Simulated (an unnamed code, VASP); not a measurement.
SnC2: VASP beside the unnamed code

```
Sn C
1.0
    -1.99252    1.99252    3.26080
     1.99252   -1.99252    3.26080
     1.99252    1.99252   -3.26080
Sn C
1 2
Direct
  0.00000 0.00000 0.00000
  0.59735 0.59735 0.00000
  0.40265 0.40265 0.00000
```

The cell comes from a database or a generator and needn't be the stable form of this composition.

Alike in both runs: functional PBEsol; k mesh 12 × 12 × 12; occupations gaussian, width 0.02 eV; no spin polarisation.

The unnamed code relaxed the structure, and its values are those at the end. VASP's run is a single point on that final structure, the one shown.

|  | VASP | unnamed code |
| --- | --- | --- |
| version | VASP 6.6.1 | unnamed code |
| potentials or method | VASP PAW PBE potentials, release 64 (Sn_d, C) | scalar-relativistic, plane waves, PAW |
| plane-wave cutoff (eV) | 520 | 420 |
| valence electrons in the cell | 22 | 22 |

The unnamed code gave:

| Quantity | Value |
| --- | --- |
| gap on the k mesh at the Fermi level (eV) | 0.41 |
| least direct gap on the mesh (eV) | 1.13 |
| pressure (GPa) | 0.0 |
| rms of the force components (eV/Å) | 0.000 |

Estimate VASP's values.

gap on the k mesh at the Fermi level (eV): 0.41; least direct gap on the mesh (eV): 1.13; pressure (GPa): 0.2; rms of the force components (eV/Å): 0.063.

Caveats: the PAW data sets were made with another functional, which shifts forces and pressure a little (VASP); spin-orbit coupling is left out, which moves the levels of the heavy elements. As with any semilocal functional, this PBEsol gap is likely too small. A k mesh can miss the band edges.
